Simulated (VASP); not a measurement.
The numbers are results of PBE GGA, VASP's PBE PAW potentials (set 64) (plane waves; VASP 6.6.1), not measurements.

A VASP calculation is set up with these files.

**KPOINTS**
```
Automatic mesh
0
Gamma
6 6 1
0 0 0
```

**POSCAR**
```
GaSe
16.7751470
  0.2282862857   0.0000000000   0.0000000000
 -0.1141431428   0.1977016953   0.0000000000
  0.0000000000   0.0000000000   1.0000000000
Ga Se
4 4
Cart
 -0.0000001141   0.1318011961   0.1761400000
  0.1141432570   0.0659004992   0.8238600000
  0.1141432570   0.0659004992   0.6761400000
 -0.0000001141   0.1318011961   0.3238600000
 -0.0000001141   0.1318011961   0.6061300000
  0.1141432570   0.0659004992   0.3938700000
  0.1141432570   0.0659004992   0.1061300000
 -0.0000001141   0.1318011961   0.8938700000
```

INCAR:
```
! general
SYSTEM =GaSe
PREC   =Accurate
ENCUT  =300
LREAL  =.FALSE.
LASPH  =.TRUE.
NBANDS =38

! electronic loop
EDIFF  =1E-6
NELM   =100
ALGO   =Normal
LMAXMIX=4

! smearing
ISMEAR =0
SIGMA  =0.01

! functional
GGA    =PE

! ions
ISIF   =2

! output
LWAVE  =.FALSE.
LCHARG =.FALSE.
```

POTCAR, in this order: Ga_d Se (PBE.64 set). Program: vasp_std.

What will the output report for the number of irreducible k-points (NKPTS), largest plane-wave count, number of space-group operations, FFT grid (NGX, NGY, NGZ)?

The number of irreducible k-points (NKPTS) is 7 and the largest plane-wave count comes out as 2567. The number of space-group operations is 24 and the FFT grid (NGX, NGY, NGZ) is 24 × 24 × 96.

The structure comes from a computed database's GaSe entry. The cell was not relaxed at this level. The run is one of a series of settings (NBANDS = 38 against the base run), some of them coarse on purpose. VASP warned that the highest band is occupied: the 38 bands just hold the 76 electrons. That is enough for the ground state of a semiconductor such as GaSe, but leaves no empty band from which to read a gap.
